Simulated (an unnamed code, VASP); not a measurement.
# CsLiCr2Te2S3: VASP and the unnamed code over several settings

```
Cs Li Cr Te S
1.0
     7.28959   -2.10433    0.01772
     7.28959    2.10433    0.01772
    -2.53315    0.00000    7.28100
Cs Li Cr Te S
1 1 2 2 3
Direct
  0.50000 0.50000 0.00000
  0.00000 0.00000 0.50000
  0.32870 0.32870 0.43300
  0.67130 0.67130 0.56700
  0.80672 0.80672 0.17427
  0.19328 0.19328 0.82573
  0.16358 0.16358 0.39713
  0.83642 0.83642 0.60287
  0.50000 0.50000 0.50000
```

The cell was built by a generator and needn't be a form met in nature.

Single points on this cell with VASP 6.6.1 and the unnamed code. Each row is one pair of runs. Alike in all rows: spin: collinear, ferromagnetic start; k mesh: 7 × 7 × 4; smearing: fermi-dirac, width 0.05 eV; VASP's potentials, cutoff: VASP PAW PBE potentials, release 64 (Cs_sv, Li_sv, Cr_pv, Te, S), 520 eV.

| level | unnamed code's potentials, cutoff | gap on the k mesh at the Fermi level (eV), VASP | gap on the k mesh at the Fermi level (eV), the unnamed code | rms of the force components (eV/Å), VASP | rms of the force components (eV/Å), the unnamed code | net moment per atom (μB), VASP | net moment per atom (μB), the unnamed code |
| --- | --- | --- | --- | --- | --- | --- | --- |
| PBE | JTH PAW, 1230 eV | none | none | 0.011 | 0.010 | 0.58 | 0.58 |
| PBE | unnamed-code PAW, 420 eV | none | none | 0.011 | 0.012 | 0.58 | 0.58 |
| PBE | unnamed-code NC with PseudoDojo standard (PBE files), 1279 eV | none | none | 0.011 | 0.013 | 0.58 | 0.58 |
| PBE | SPMS NC, 871 eV | none | none | 0.011 | 0.022 | 0.58 | 0.59 |
| PBE | PseudoDojo standard (PBE files), 1279 eV | none | none | 0.011 | 0.021 | 0.58 | 0.59 |
| PBE | unnamed-code PAW earlier set, 1070 eV | none | none | 0.011 | 0.013 | 0.58 | 0.58 |

Rms of the force components (eV/Å): the two programs differ by at most 0.0115; net moment per atom (μB): the two programs differ by at most 0.009.

A gap of «none» marks a metal or a gap that the smearing closes.

Caveats: only a ferromagnetic start was run, and an antiferromagnetic order may lie lower in energy (some rows).

Wall times: PBE single point in the unnamed code (6 runs), 28 s to 2.3 min each on 8 threads. They ran on various AMD EPYC, Arm Neoverse and Intel Xeon processors. Each time covers all that its run computed. The hosts were shared, and the unnamed code was a development build.
